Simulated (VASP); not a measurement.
MgCl2: single point with HSE(alpha, omega)

Crystal: MgCl2.

```
Mg Cl
1.0
     4.44806    0.00000    0.00000
     0.00000    4.44806    0.00000
     0.00000    0.00000    3.31571
Mg Cl
1 2
Direct
  0.00000 0.00000 0.00000
  0.50000 0.00000 0.50000
  0.00000 0.50000 0.50000
```

The cell was built by a generator and needn't be a form met in nature.

| Item | Value |
| --- | --- |
| Program | VASP 6.6.1 |
| Task | single point |
| Functional | HSE(alpha, omega) |
| Potentials or basis | VASP PAW PBE potentials, release 64 (Mg, Cl) |
| Cutoff | 520 eV |
| k mesh | 3 × 3 × 4 |
| Occupations | fermi-dirac, width 0.05 eV |
| Spin | no spin polarisation |
| Share of exact exchange | 0.5 |
| Grid for exact exchange (PRECFOCK) | Fast |
| Further INCAR settings | ALGO = Normal; EDIFF = 1e-06; NBANDS = 15 |

The pressure is -2.1 GPa and the band gap on the k mesh is 3.82 eV, indirect (least direct gap 4.28 eV).

Stress tensor (GPa, compression positive):
```
-2.28  0.00  0.00
 0.00 -2.28  0.00
 0.00  0.00 -1.80
```

Levels at points of the mesh, in eV from the valence-band top:
| k point | band 6 | band 7 | band 8 | band 9 | band 10 | band 11 |
| --- | --- | --- | --- | --- | --- | --- |
| (0.00, 0.00, 0.00) | -0.82 | -0.82 | -0.46 | 3.82 | 8.04 | 11.12 |
| (0.00, 0.00, 0.50) | -3.19 | -0.44 | -0.44 | 6.29 | 8.05 | 8.05 |

It took 120 s on 1 thread of Intel(R) Xeon(R) Platinum 8259CL CPU @ 2.50GHz (Skylake/Cascade Lake), on a shared host, peak memory 0.29 GiB.

Caveat: the k mesh is coarse (spacing up to 0.47 Å⁻¹), so the values aren't converged, least of all with exact exchange; the PAW data sets were made with another functional, which shifts forces and pressure a little; an odd mesh through Γ misses points on the zone boundary, where band edges often lie.
